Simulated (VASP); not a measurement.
A run of VASP 6.6.1 is set up as follows.

Contents of INCAR:

```
PREC = Accurate
ENCUT = 520
EDIFF = 1E-6
ISMEAR = -1
SIGMA = 0.05
LREAL = F
LASPH = T
NELM = 100
ALGO = Normal
ISIF = 2
LWAVE = F
LCHARG = T
GGA = PS
LELF = T
LVHAR = T
NBANDS = 36
```

KPOINTS

```
regular mesh
0
Gamma
  4 3 2
```

File POSCAR:

```
Sr2TlClF2
1.0
    4.0305810000      0.0076760000     -0.0006670000
    0.0108560000      5.6933740000      0.0070300000
   -0.0012640000      0.0094270000      7.6146740000
Sr F Tl Cl
2 2 1 1
Direct
    0.8058982508      0.9976758213      0.1463183943
    0.3872915368      0.4658634901      0.4124396268
    0.8464468318      0.5225865794      0.1896499832
    0.3802926781      0.9050065386      0.4297418982
    0.1577124713      0.6000181641      0.7560818843
    0.6921284696      0.1218617382      0.7482518571
```

Potentials or basis: VASP PAW PBE potentials, release 64 (Sr_sv, F, Tl_d, Cl).

The run is started by

```bash
$ cat potpaw_PBE.64/Sr_sv/POTCAR potpaw_PBE.64/F/POTCAR potpaw_PBE.64/Tl_d/POTCAR potpaw_PBE.64/Cl/POTCAR > POTCAR
$ mpirun -np 1 vasp_std > vasp.out
```

What does it give for the band gap on the k mesh?

None (metal or under the smearing width).

Estimate the largest force.

1.995 eV/Å.

Estimate the pressure.

-3.1 GPa.

Forces on the atoms (eV/Å):
```
Sr  -0.092 -0.622 -0.470
Sr   0.543  0.048 -1.329
F   -0.026 -0.035  0.960
F    0.080 -0.402 -1.331
Tl  -0.643  0.758  1.730
Cl   0.138  0.253  0.440
```

Caveat: the k mesh is coarse (spacing up to 0.41 Å⁻¹), so the values aren't converged; the PAW data sets were made with another functional, which shifts forces and pressure a little. The run has no spin-orbit coupling, so splittings on Tl are missing.

The PBEsol single point behind this (6 atoms in its input) needed 37 s of wall time on one MPI rank of Intel Xeon 6975P-C (Granite Rapids). The host was shared, so the time is rough.
